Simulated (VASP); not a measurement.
VASP runs on AgBr (space group Fm-3m) share one base input (PBE GGA, plane waves, VASP's PBE PAW potentials (set 64)) and change the settings named in each case.

**INCAR**
```
ALGO = Normal
EDIFF = 1E-6
ENCUT = 300
GGA = PE
ISIF = 2
ISMEAR = 0
LASPH = T
LCHARG = F
LMAXMIX = 4
LREAL = F
LWAVE = F
NELM = 100
PREC = Accurate
SIGMA = 0.01
SYSTEM = AgBr
```

### KPOINTS
```
Automatic
0
Gamma
 8 8 8
0 0 0
```

POSCAR:
```
AgBr
1.0
  0.0000000000   2.8233360000   2.8233360000
  2.8233360000   0.0000000000   2.8233360000
  2.8233360000   2.8233360000   0.0000000000
Ag Br
1 1
Direct
  0.0000000000   0.0000000000   0.0000000000
  0.5000000000   0.5000000000   0.5000000000
```

POTCAR, in this order: Ag Br (PBE.64 set). Program: vasp_std.

```csv
change,E (eV/atom),P (GPa),gap on the mesh (eV)
base run,-2.4678,5.00,0.66
GGA = PS,?,?,?
"GGA_COMPAT = .FALSE., LNONCOLLINEAR = .TRUE., LSORBIT = .TRUE., MAGMOM = 0.0 0.0 0.0 0.0 0.0 0.0, program vasp_ncl",-2.4918,5.00,0.57
KPOINTS 2×2×2 Γ-centred mesh,-1.9225,12.85,0.54
```

Task: Fill in the missing entries.

Result: 
- GGA = PS, E (eV/atom): -2.8508
- GGA = PS, P (GPa): 0.66
- GGA = PS, gap on the mesh (eV): 0.49

Energies of different potentials or functionals have different zeros.

The structure comes from a computed database's AgBr entry; how it stands against other phases isn't given here. The cell was not relaxed at this level.
